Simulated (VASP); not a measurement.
Input of a VASP 6.6.1 run:

Contents of INCAR:

```
SYSTEM = TiRe3Se
ALGO = Normal
EDIFF = 1E-7
ENCUT = 520
GGA = PE
ISIF = 2
ISMEAR = -1
LASPH = .True.
LCHARG = .False.
LREAL = .False.
LWAVE = .False.
NBANDS = 28
NELM = 60
PREC = Accurate
SIGMA = 0.05
```

KPOINTS

```
k-points
0
Gamma
  6 6 6
  0 0 0
```

The input POSCAR:

```
TiRe3Se
1.0
    4.2374402600      0.0000000000      0.0000000000
    0.0000000000      4.2073241200      0.0000000000
   -0.0075366000      0.0000000000      4.2680003900
Ti Re Se
1 3 1
Direct
    0.8982999900      0.0000000000      0.8999999800
    0.3930000100      0.0000000000      0.3732999900
    0.8960000300      0.5000000000      0.3820999900
    0.3970000100      0.5000000000      0.8769000200
    0.3802999900      0.5000000000      0.4160000100
```

Potentials or basis: VASP PAW PBE potentials, release 64 (Ti_sv, Re, Se).

The run is started by

```bash
$ cat potpaw_PBE.64/Ti_sv/POTCAR potpaw_PBE.64/Re/POTCAR potpaw_PBE.64/Se/POTCAR > POTCAR
$ mpirun -np 1 vasp_std > vasp.out
```

(1) Predict the pressure.

(2) Estimate the band gap on the k mesh.

(3) Predict the largest force.

## Answers

(1) 62.1 GPa.

(2) none (metal or under the smearing width).

(3) 12.192 eV/Å.

Caveat: the pressure on the cell as given is tens of GPa; forces of over 1 eV/Å show positions far from the minimum, so gaps and moduli don't describe the material at rest.

The PBE single point behind this (5 atoms in its input) took 7.2 min (wall time) on one MPI rank of AMD EPYC 7R43 (Zen 3). The host was shared with other jobs, which can slow a run.
